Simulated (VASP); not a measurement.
Here is a VASP 6.6.1 calculation.

Contents of INCAR:

```
SYSTEM = B16HN16O
ALGO = Normal ; EDIFF = 1E-7
ENCUT = 520 ; GGA = PE
ISIF = 2 ; ISMEAR = 0
ISPIN = 2 ; LASPH = .TRUE.
LCHARG = .FALSE. ; LORBIT = 11
LREAL = Auto ; LWAVE = .FALSE.
MAGMOM = 0 0 0 0 0 0 0 0 0 0 0 0 0 0 0 0 0 0 0 0 0 0 0 0 0 0 0 0 0 0 0 0 1 0 ; NBANDS = 94
NELM = 150 ; PREC = Accurate
SIGMA = 0.02
```

The input KPOINTS:

```
k-points
0
G
  1 1 1
  0 0 0
```

The input POSCAR:

```
B16HN16O
1.0
   10.0400000000      0.0000000000      0.0000000000
   -5.0200000000      8.6948950000      0.0000000000
    0.0000000000      0.0000000000     12.0000000000
B N O H
16 16 1 1
Direct
    0.0000000000      0.0000000000      0.0833333000
    0.0000000000      0.2500000000      0.0833333000
    0.0000000000      0.5000000000      0.0833333000
    0.0000000000      0.7500000000      0.0833333000
    0.2500000000      0.0000000000      0.0833333000
    0.2500000000      0.2500000000      0.0833333000
    0.2500000000      0.5000000000      0.0833333000
    0.2500000000      0.7500000000      0.0833333000
    0.5000000000      0.0000000000      0.0833333000
    0.5000000000      0.2500000000      0.0833333000
    0.5000000000      0.5000000000      0.0833333000
    0.5000000000      0.7500000000      0.0833333000
    0.7500000000      0.0000000000      0.0833333000
    0.7500000000      0.2500000000      0.0833333000
    0.7500000000      0.5000000000      0.0833333000
    0.7500000000      0.7500000000      0.0833333000
    0.1666667000      0.0833333000      0.0833333000
    0.1666667000      0.3333333000      0.0833333000
    0.1666667000      0.5833333000      0.0833333000
    0.1666667000      0.8333333000      0.0833333000
    0.4166667000      0.0833333000      0.0833333000
    0.4166667000      0.3333333000      0.0833333000
    0.4166667000      0.5833333000      0.0833333000
    0.4166667000      0.8333333000      0.0833333000
    0.6666667000      0.0833333000      0.0833333000
    0.6666667000      0.3333333000      0.0833333000
    0.6666667000      0.5833333000      0.0833333000
    0.6666667000      0.8333333000      0.0833333000
    0.9166667000      0.0833333000      0.0833333000
    0.9166667000      0.3333333000      0.0833333000
    0.9166667000      0.5833333000      0.0833333000
    0.9166667000      0.8333333000      0.0833333000
    0.8361494000      0.2902675000      0.1950000000
    0.8282781000      0.2572394000      0.2725000000
```

Potentials or basis: VASP PAW PBE potentials, release 64 (B, N, O, H).

Command:

```console
$ cat potpaw_PBE.64/B/POTCAR potpaw_PBE.64/N/POTCAR potpaw_PBE.64/O/POTCAR potpaw_PBE.64/H/POTCAR > POTCAR
$ mpirun -np 1 vasp_gam > vasp.out
```

Task: Predict the net moment.

Result: 1.00 μB per cell.

Task: What does it give for the site moments?

Result: B -0.00, +0.04, +0.05, +0.00, +0.01; N -0.00, +0.00, +0.22, +0.01; O +0.23; H +0.06 μB.

Task: What does it give for the largest force?

Result: 8.951 eV/Å.

Forces in eV/Å, atoms in the order of the input:
```
B    0.106 -0.022 -0.005
B    1.509 -0.637 -0.890
B    0.126  1.509 -0.673
B    0.048  0.033 -0.003
B    0.182  0.085 -0.001
B    0.242 -0.055  0.012
B    0.204  0.176 -0.006
B    0.070  0.194  0.017
B    0.403  0.254 -0.141
B    0.423  0.199 -0.111
B    0.082 -0.034 -0.005
B   -0.016  0.085 -0.008
B   -0.595 -0.005 -0.132
B   -2.012 -1.328  2.147
B   -0.223 -0.484 -0.052
B   -0.098 -0.076  0.006
N   -0.115  0.004  0.003
N   -0.409 -0.026  0.080
N   -0.137 -0.313  0.089
N   -0.057 -0.068  0.001
N   -0.246 -0.128  0.025
N   -0.239  0.026  0.033
N   -0.109 -0.071  0.002
N   -0.075 -0.217  0.040
N   -0.171 -1.745 -1.437
N   -1.350  0.648 -1.278
N   -0.051  0.109  0.023
N    0.075 -0.077  0.037
N    0.000  0.308  0.035
N    4.885  2.685 -7.003
N    0.236 -0.126 -0.006
N    0.044  0.057  0.001
O   -3.082 -0.231  8.024
H    0.351 -0.728  1.178
```

The PBE single point behind this (34 atoms in its input) took 7.5 min on one MPI rank of Intel Xeon 6975P-C (Granite Rapids). The host was shared with other jobs, which can slow a run.
